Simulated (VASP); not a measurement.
Output of a VASP run:

File OUTCAR:
```
 ion  position               nearest neighbor table
   1  0.243  0.244  0.266-   3 2.84   3 2.93   3 2.94   3 2.95   2 3.29   2 3.30   2 3.31   2 3.43
                             2 3.43   2 3.45
   2  0.754  0.756  0.736-   3 2.87   3 2.92   3 2.93   3 2.94   1 3.29   1 3.30   1 3.31   1 3.43
                             1 3.43   1 3.45
   3  0.003  0.000  0.998-   1 2.84   2 2.87   2 2.92   1 2.93   2 2.93   2 2.94   1 2.94   1 2.95
  LATTYP: Found a face centered cubic cell.
 ALAT       =     6.7316080000
 Subroutine PRICEL returns:
 Original cell was already a primitive cell.
 Subroutine GETGRP returns: Found  1 space group operations
The static configuration has the point symmetry C_1 .
The dynamic configuration has the point symmetry C_1 .
 Subroutine INISYM returns: Found  1 space group operations
 Subroutine IBZKPT returns following result:
 Found     63 irreducible k-points:

 Following reciprocal coordinates:
            Coordinates               Weight
  0.000000  0.000000  0.000000      1.000000
  0.200000  0.000000  0.000000      2.000000
  0.000000  0.200000  0.000000      2.000000
  0.000000  0.000000  0.200000      2.000000
  0.200000  0.200000  0.200000      2.000000
  0.400000  0.000000  0.000000      2.000000
  0.000000  0.400000  0.000000      2.000000
  0.000000  0.000000  0.400000      2.000000
  0.400000  0.400000  0.400000      2.000000
  0.200000  0.200000  0.000000      2.000000
  0.000000  0.200000  0.200000      2.000000
  0.200000  0.000000  0.200000      2.000000
  0.400000  0.200000  0.000000      2.000000
  0.000000  0.400000  0.200000      2.000000
  0.200000  0.000000  0.400000      2.000000
  0.200000  0.200000 -0.200000      2.000000
  0.400000  0.200000  0.400000      2.000000
  0.200000  0.400000  0.000000      2.000000
  0.200000 -0.200000 -0.200000      2.000000
  0.400000  0.400000  0.200000      2.000000
  0.000000  0.200000  0.400000      2.000000
 -0.200000  0.200000 -0.200000      2.000000
  0.200000  0.400000  0.400000      2.000000
  0.400000  0.000000  0.200000      2.000000
 -0.400000  0.200000  0.000000      2.000000
  0.000000 -0.400000  0.200000      2.000000
  0.200000  0.000000 -0.400000      2.000000
  0.200000  0.200000 -0.400000      2.000000
 -0.400000  0.400000 -0.400000      2.000000
  0.200000 -0.400000  0.000000      2.000000
  0.400000 -0.200000 -0.200000      2.000000
 -0.400000 -0.400000  0.400000      2.000000
  0.000000  0.200000 -0.400000      2.000000
 -0.200000  0.400000 -0.200000      2.000000
  0.400000 -0.400000 -0.400000      2.000000
 -0.400000  0.000000  0.200000      2.000000
 -0.200000  0.200000  0.000000      2.000000
  0.000000 -0.200000  0.200000      2.000000
  0.200000  0.000000 -0.200000      2.000000
  0.200000  0.200000  0.400000      2.000000
   k-points           NKPTS =     63   k-points in BZ     NKDIM =     63   number of bands    NBANDS=     13
   number of dos      NEDOS =    301   number of ions     NIONS =      3
   total plane-waves  NPLWV =  21952
   dimension x,y,z NGX =    28 NGY =   28 NGZ =   28
   dimension x,y,z NGXF=    56 NGYF=   56 NGZF=   56
   ions per type =               2   1
   PREC   = accura    normal or accurate (medium, high low for compatibility)
   ISTART =      0    job   : 0-new  1-cont  2-samecut
   ICHARG =      2    charge: 1-file 2-atom 10-const
   ISPIN  =      1    spin polarized calculation?
   LNONCOLLINEAR =      F non collinear calculations
   LSORBIT =      F    spin-orbit coupling
   INIWAV =      1    electr: 0-lowe 1-rand  2-diag
   ENCUT  =  300.0 eV  22.05 Ry    4.70 a.u.   6.72  6.72  6.72*2*pi/ulx,y,z
   NELM   =    100;   NELMIN=  2; NELMDL= -5     # of ELM steps
   EDIFF  = 0.1E-05   stopping-criterion for ELM
   LREAL  =      F    real-space projection
   NLSPLINE    = F    spline interpolate recip. space projectors
   LMAXMIX     =    4 max onsite mixed and CHGCAR
   VOSKOWN=      0    Vosko Wilk Nusair interpolation
   EDIFFG = 0.1E-04   stopping-criterion for IOM
...
```

**OSZICAR**
```
       N       E                     dE             d eps       ncg     rms          rms(c)
DAV:   1     0.743023221955E+02    0.74302E+02   -0.65788E+03  1638   0.100E+03
DAV:   2    -0.373923403999E+01   -0.78042E+02   -0.76688E+02  1708   0.252E+02
DAV:   3    -0.911660913769E+01   -0.53774E+01   -0.52836E+01  2018   0.722E+01
DAV:   4    -0.923377097267E+01   -0.11716E+00   -0.11710E+00  1971   0.117E+01
DAV:   5    -0.923792104494E+01   -0.41501E-02   -0.41499E-02  2213   0.193E+00    0.341E+00
DAV:   6    -0.892201156314E+01    0.31591E+00   -0.34990E-01  1983   0.269E+00    0.187E+00
DAV:   7    -0.883791076063E+01    0.84101E-01   -0.25733E-01  2013   0.309E+00    0.468E-01
DAV:   8    -0.883629556326E+01    0.16152E-02   -0.22075E-02  1958   0.181E+00    0.194E-01
DAV:   9    -0.883600268927E+01    0.29287E-03   -0.28930E-03  2028   0.550E-01    0.582E-02
DAV:  10    -0.883589731465E+01    0.10537E-03   -0.33273E-04  1871   0.121E-01    0.151E-02
DAV:  11    -0.883589962846E+01   -0.23138E-05   -0.34024E-05  2024   0.541E-02    0.635E-03
DAV:  12    -0.883589923838E+01    0.39008E-06   -0.15194E-06  1341   0.121E-02
   1 F= -.88358992E+01 E0= -.88355931E+01  d E =-.612350E-03
```

### OUTCAR
```
------------------------ aborting loop because EDIFF is reached ----------------------------------------
  FORCE on cell =-STRESS in cart. coord.  units (eV):
  Direction    XX          YY          ZZ          XY          YZ          ZX
  --------------------------------------------------------------------------------------
  Total       -0.8046896     -0.8115527     -0.8271941      0.1898286     -0.1483961     -0.1654040
  in kB      -16.9060632    -17.0502542    -17.3788705      3.9881889     -3.1177158     -3.4750422
  external PRESSURE =     -17.1117293 kB  Pullay stress =       0.0000000 kB
  volume of cell :       76.26
      direct lattice vectors                 reciprocal lattice vectors
     0.000000000  3.365804000  3.365804000    -0.148552916  0.148552916  0.148552916
     3.365804000  0.000000000  3.365804000     0.148552916 -0.148552916  0.148552916
     3.365804000  3.365804000  0.000000000     0.148552916  0.148552916 -0.148552916
  FREE ENERGIE OF THE ION-ELECTRON SYSTEM (eV)
  ---------------------------------------------------
  free  energy   TOTEN  =        -8.8358992384 eV

  energy  without entropy=       -8.8352868885  energy(sigma->0) =       -8.83559306
```
(Selected blocks of OUTCAR.)

POSCAR:
```
Mg2Sn
1
    0.0000000000     3.3658040000     3.3658040000
    3.3658040000     0.0000000000     3.3658040000
    3.3658040000     3.3658040000     0.0000000000
Mg Sn
2 1
Direct
  0.2433770000   0.2435740000   0.2663800000
  0.7539990000   0.7562400000   0.7359900000
  0.0026240000   0.0001870000  -0.0023690000
```

Task: Reconstruct the remaining input files.

Result: This is not unique; one that fits is the input of the run itself, LDA (Ceperley-Alder, Perdew-Zunger), plane waves, VASP's LDA PAW potentials (set 64).

### INCAR
```
SYSTEM = Mg2Sn
PREC = Accurate; ENCUT = 300; LREAL = .FALSE.
LASPH = .TRUE.
EDIFF = 1E-6; NELM = 100; ALGO = Normal
LMAXMIX = 4
ISMEAR = -1; SIGMA = 0.01
ISIF = 2
LWAVE = .FALSE.; LCHARG = .FALSE.
```

KPOINTS:
```
Automatic mesh
0
Gamma
5 5 5
0 0 0
```

POTCAR, in this order: Mg Sn_d (LDA.64 set). Program: vasp_std.

At this cut-off the stress carries a Pulay error, which pulls relaxed volumes low.

The structure is a typed Mg2Sn crystal. The cell was not relaxed at this level, atoms are displaced from their ideal sites. The k-mesh is coarse (spacing up to 0.32 per Å, 2π included), so the numbers may not be converged in it.
